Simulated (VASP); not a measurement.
# Mn in VASP: single point with PBE

Aim: the single point of Mn with PBE.

Program: VASP 6.6.1. These are calculated values, not measurements. Logs are shortened: lines on timing, memory, paths and dates and some standing lists are left out, and cuts for length are marked.

### Step 1. The cell of the first run

The cell holds a slab with vacuum, 1 atom: a = 2.377 Å, b = 2.377 Å, c = 14.000 Å, α = 90.00°, β = 90.00°, γ = 120.00°.

### Step 2. Single point, PBE, collinear spin, ferromagnetic start

INCAR

```
SYSTEM = Mn
  ALGO = Normal
  EDIFF = 1E-6
  ENCUT = 520
  GGA = PE
  ISIF = 2
  ISMEAR = -1
  ISPIN = 2
  LASPH = .True.
  LCHARG = .False.
  LMAXMIX = 4
  LORBIT = 11
  LREAL = .False.
  LWAVE = .False.
  MAGMOM = 3.5
  NBANDS = 16
  NELM = 150
  PREC = Accurate
  SIGMA = 0.1
```

KPOINTS

```
k-points
0
Gamma
  27 27 1
  0 0 0
```

POSCAR

```
Mn
1.0
    2.3765293900      0.0000000000      0.0000000000
   -1.1882646900      2.0581345300      0.0000000000
    0.0000000000      0.0000000000     14.0000000000
Mn
1
Direct
    0.0000000000      0.0000000000      0.5000000000
```

Potentials or basis: VASP PAW PBE potentials, release 64 (Mn_pv).

Launch:

```
$ cat potpaw_PBE.64/Mn_pv/POTCAR > POTCAR
$ mpirun -np 1 vasp_std > vasp.out
```

OUTCAR:

```text
SYSTEM = Mn
   EDIFF = 1E-6
   ENCUT = 520
   GGA = PE
   ISIF = 2
   ISMEAR = -1
   ISPIN = 2
   LASPH = .True.
   LORBIT = 11
   LREAL = .False.
   NELM = 150
   PREC = Accurate

 ion  position               nearest neighbor table
   1  0.000  0.000  0.500-

  LATTYP: Found a hexagonal cell.
 ALAT       =     2.3765293900
 C/A-ratio  =     5.8909433474

  Lattice vectors:

 A1 = (   2.3765293900,   0.0000000000,   0.0000000000)
 A2 = (  -1.1882646900,   2.0581345300,   0.0000000000)
 A3 = (   0.0000000000,   0.0000000000,  14.0000000000)

Analysis of symmetry for initial positions (statically):
=====================================================================
 Subroutine PRICEL returns:
 Original cell was already a primitive cell.

 Routine SETGRP: Setting up the symmetry group for a
 hexagonal supercell.

 Subroutine GETGRP returns: Found 24 space group operations
 (whereof 24 operations were pure point group operations)
 out of a pool of 24 trial point group operations.

The static configuration has the point symmetry D_6h.

Analysis of symmetry for dynamics (positions and initial velocities):
=====================================================================
 Subroutine PRICEL returns:
 Original cell was already a primitive cell.

 Routine SETGRP: Setting up the symmetry group for a
 hexagonal supercell.

 Subroutine GETGRP returns: Found 24 space group operations
 (whereof 24 operations were pure point group operations)
 out of a pool of 24 trial point group operations.

The dynamic configuration has the point symmetry D_6h.

Analysis of structural, dynamic, and magnetic symmetry:
=====================================================================
 Subroutine PRICEL returns:
 Original cell was already a primitive cell.

 Routine SETGRP: Setting up the symmetry group for a
 hexagonal supercell.

 Subroutine GETGRP returns: Found 24 space group operations
 (whereof 24 operations were pure point group operations)
 out of a pool of 24 trial point group operations.

The overall configuration has the point symmetry D_6h.

 Subroutine INISYM returns: Found 24 space group operations
 (whereof 24 operations are pure point group operations),
 and found     1 'primitive' translations

----------------------------------------------------------------------------------------

                                     Primitive cell

  volume of cell :      68.4770

  direct lattice vectors                    reciprocal lattice vectors
     2.376529390  0.000000000  0.000000000     0.420781668  0.242938443  0.000000000
    -1.188264690  2.058134530  0.000000000     0.000000000  0.485876888  0.000000000
     0.000000000  0.000000000 14.000000000     0.000000000  0.000000000  0.071428571

  length of vectors
     2.376529390  2.376529132 14.000000000     0.485876835  0.485876888  0.071428571

  position of ions in fractional coordinates (direct lattice)
     0.000000000  0.000000000  0.500000000

  ion indices of the primitive-cell ions
   primitive index   ion index
                 1           1

----------------------------------------------------------------------------------------

 KPOINTS: k-points

Automatic generation of k-mesh.
 Grid dimensions read from file:
 generate k-points for:   27   27    1

 Generating k-lattice:

  Cartesian coordinates                     Fractional coordinates (reciprocal lattice)
     0.015584506  0.008997720  0.000000000     0.037037037  0.000000000  0.000000000
     0.000000000  0.017995440  0.000000000     0.000000000  0.037037037  0.000000000
     0.000000000  0.000000000  0.071428571     0.000000000  0.000000000  1.000000000

  Length of vectors
     0.017995438  0.017995440  0.071428571

  Shift w.r.t. Gamma in fractional coordinates (k-lattice)
     0.000000000  0.000000000  0.000000000

 Subroutine IBZKPT returns following result:
 ===========================================

 Found     75 irreducible k-points:

 Following reciprocal coordinates:
            Coordinates               Weight
  0.000000  0.000000  0.000000      1.000000
  0.037037  0.000000  0.000000      6.000000
  0.074074  0.000000  0.000000      6.000000
  0.111111  0.000000  0.000000      6.000000
  0.148148  0.000000  0.000000      6.000000
  0.185185  0.000000  0.000000      6.000000
[... 16 lines left out ...]
  0.333333  0.037037  0.000000     12.000000
  0.370370  0.037037  0.000000     12.000000
 [... further k-points ...]
   k-points           NKPTS =     75   k-points in BZ     NKDIM =     75   number of bands    NBANDS=     16
   number of dos      NEDOS =    301   number of ions     NIONS =      1
   total plane-waves  NPLWV =  34992
   dimension x,y,z NGX =    18 NGY =   18 NGZ =  108
   dimension x,y,z NGXF=    36 NGYF=   36 NGZF=  216
   ions per type =               1
   NGX,Y,Z   is equivalent  to a cutoff of  12.59, 12.59, 12.82 a.u.
   NGXF,Y,Z  is equivalent  to a cutoff of  25.18, 25.18, 25.65 a.u.
 SYSTEM =  Mn
   PREC   = accura    normal or accurate (medium, high low for compatibility)
   ISTART =      0    job   : 0-new  1-cont  2-samecut
   ICHARG =      2    charge: 1-file 2-atom 10-const
   ISPIN  =      2    spin polarized calculation?
   LNONCOLLINEAR =      F non collinear calculations
   LSORBIT =      F    spin-orbit coupling
   LASPH  =      T    aspherical Exc in radial PAW
   ENCUT  =  520.0 eV  38.22 Ry    6.18 a.u.   4.42  4.42 26.03*2*pi/ulx,y,z
   NELM   =    150;   NELMIN=  2; NELMDL= -5     # of ELM steps
   EDIFF  = 0.1E-05   stopping-criterion for ELM
   LREAL  =      F    real-space projection
   EDIFFG = 0.1E-04   stopping-criterion for IOM
   NSW    =      0    number of steps for IOM
   IBRION =     -1    ionic relax: 0-MD 1-quasi-New 2-CG
   NFREE  =      0    steps in history (QN), initial steepest desc. (CG)
   ISIF   =      2    stress and relaxation
   ISYM   =      2    0-nonsym 1-usesym 2-fastsym
   POTIM  = 0.5000    time-step for ionic-motion
   TEBEG  =    0.0;   TEEND  =   0.0 temperature during run
   PSTRESS=    0.0 pullay stress
   NELECT =      13.0000    total number of electrons
   NUPDOWN=      -1.0000    fix difference up-down
   EMIN   =  10.00;   EMAX   =-10.00  energy-range for DOS
   EFERMI =   0.00;   METHOD = LEGACY
   ISMEAR =    -1;   SIGMA  =   0.10  broadening in eV -4-tet -1-fermi 0-gaus
   EFERMI_NEDOS =   21; number of points for ismear=-14 and -15
   IALGO  =     38    algorithm
   IMIX   =      4    mixing-type and parameters
     AMIX     =   0.40;   BMIX     =  1.00
     AMIX_MAG =   1.60;   BMIX_MAG =  1.00
  volume/ion in A,a.u.               =      68.48       462.11
  Fermi-wavevector in a.u.,A,eV,Ry     =   0.940895  1.778033 12.045000  0.885283
  Thomas-Fermi vector in A             =   2.068352
   LORBIT       =     11    0 simple, 1 ext, 2 COOP (PROOUT), +10 PAW based schemes
   GGA     = PE    functional components
   LHFCALC =     F    Hartree Fock is set to
   AEXX    =    0.0000 exact exchange contribution
   IVDW    =     0    specifies the selected vdW correction
   LEPSILON=     F    determine dielectric tensor
   LRPA    =     F    only Hartree local field effects (RPA)
 spin polarized calculation
  energy-cutoff  :      520.00
  volume of cell :       68.48
 maximum number of plane-waves:      1897
 NGX is ok and might be reduce to    18
   NGX =  9   NGY =  9   NGZ = 53

 number of electron      12.9999983 magnetization       1.8430643

 Free energy of the ion-electron system (eV)
  ---------------------------------------------------
  ext. energy  EPLUGINS =         0.00000000
  ---------------------------------------------------
  free energy    TOTEN  =        -7.08010909 eV

  energy without entropy =       -7.01002134  energy(sigma->0) =       -7.04506522

 E-fermi :  -2.5410     XC(G=0):  -3.5771

 val. band max:       -2.5449470109   @ k =   0.0370   0.0370   0.0000
 cond. band min:      -2.5312809511   @ k =   0.0000   0.0000   0.0000
 fundamental gap:      0.0136660598
 Fermi energy:        -2.5409900808

 spin component 1

 k-point     1 :       0.0000    0.0000    0.0000
  band No.  band energies     occupation
      1     -51.3279      1.00000
      2     -50.5638      1.00000
      3     -50.5638      1.00000
      4      -8.3631      1.00000
      5      -4.9939      1.00000
      6      -3.7711      1.00000
[... 8 lines left out ...]
     15       7.2609      0.00000
     16      11.4945      0.00000

 k-point     2 :       0.0370    0.0000    0.0000
  band No.  band energies     occupation
      1     -51.3263      1.00000
      2     -50.5753      1.00000
      3     -50.5664      1.00000
      4      -8.3031      1.00000
      5      -4.9713      1.00000
      6      -3.8001      1.00000
[... 8 lines left out ...]
     15       7.3041      0.00000
     16      11.5495      0.00000
[... 387 lines left out ...]
      5      -4.9346      1.00000
      6      -3.5741      0.99997
[... 8 lines left out ...]
     15      10.9727      0.00000
     16      11.6016      0.00000

 k-point    24 :       0.3704    0.0370    0.0000
  band No.  band energies     occupation
      1     -51.2963      1.00000
      2     -51.2190      1.00000
      3     -50.7404      1.00000
      4      -6.4162      1.00000
      5      -5.0753      1.00000
      6      -3.4098      0.99983
[... 8 lines left out ...]
     15      11.5245      0.00000
     16      12.2333      0.00000

 [... further k-points ...]

 spin component 2

 k-point     1 :       0.0000    0.0000    0.0000
  band No.  band energies     occupation
      1     -49.1587      1.00000
      2     -49.0170      1.00000
      3     -49.0170      1.00000
      4      -7.7009      1.00000
      5      -2.9683      0.98625
      6      -2.4480      0.28290
[... 8 lines left out ...]
     15       7.5787      0.00000
     16      11.6895      0.00000

 k-point     2 :       0.0370    0.0000    0.0000
  band No.  band energies     occupation
      1     -49.1569      1.00000
      2     -49.0291      1.00000
      3     -49.0197      1.00000
      4      -7.6404      1.00000
      5      -2.9412      0.98205
      6      -2.4807      0.35361
[... 8 lines left out ...]
     15       7.6210      0.00000
     16      11.7453      0.00000
[... 387 lines left out ...]
      5      -3.7858      1.00000
      6      -1.7149      0.00026
[... 8 lines left out ...]
     15      11.2129      0.00000
     16      12.0159      0.00000

 k-point    24 :       0.3704    0.0370    0.0000
  band No.  band energies     occupation
      1     -49.7859      1.00000
      2     -49.2012      1.00000
      3     -49.0399      1.00000
      4      -5.3541      1.00000
      5      -3.9211      1.00000
      6      -0.9803      0.00000
[... 8 lines left out ...]
     15      11.8959      0.00000
     16      12.4442      0.00000

 [... further k-points ...]

------------------------ aborting loop because EDIFF is reached ----------------------------------------

  FORCE on cell =-STRESS in cart. coord.  units (eV):
  Direction    XX          YY          ZZ          XY          YZ          ZX
  --------------------------------------------------------------------------------------
  -------------------------------------------------------------------------------------
  Total       -0.1374264     -0.1374264     -0.0198930     -0.0000000      0.0000000      0.0000000
  in kB       -3.2154064     -3.2154055     -0.4654429     -0.0000000      0.0000000      0.0000000
  external PRESSURE =      -2.2987516 kB  Pullay stress =       0.0000000 kB

 VOLUME and BASIS-vectors are now :
 -----------------------------------------------------------------------------
  energy-cutoff  :      520.00
  volume of cell :       68.48
      direct lattice vectors                 reciprocal lattice vectors
     2.376529390  0.000000000  0.000000000     0.420781668  0.242938443  0.000000000
    -1.188264690  2.058134530  0.000000000     0.000000000  0.485876888  0.000000000
     0.000000000  0.000000000 14.000000000     0.000000000  0.000000000  0.071428571

 POSITION                                       TOTAL-FORCE (eV/Angst)
 -----------------------------------------------------------------------------------
      0.00000      0.00000      7.00000         0.000000      0.000000      0.000000
 -----------------------------------------------------------------------------------
    total drift:                               -0.000000      0.000000      0.000000

  FREE ENERGIE OF THE ION-ELECTRON SYSTEM (eV)
  ---------------------------------------------------
  free  energy   TOTEN  =        -7.0801090875 eV

  energy  without entropy=       -7.0100213450  energy(sigma->0) =       -7.04506522

 total charge

# of ion       s       p       d       tot
------------------------------------------
    1        0.431   6.246   5.128  11.805

 magnetization (x)

# of ion       s       p       d       tot
------------------------------------------
    1        0.029   0.030   1.608   1.667
```

It took 4.5 min on 1 thread of AMD EPYC 7R13 (Zen 3), shared host; peak memory 0.25 GiB.

Results:

| Item | Value |
| --- | --- |
| Free energy | -7.0801 eV |
| Net moment | 1.84 μB per cell |
| Site moments | Mn +1.67 μB |
| Valence electrons inside the program's atomic spheres | Mn 11.80 |
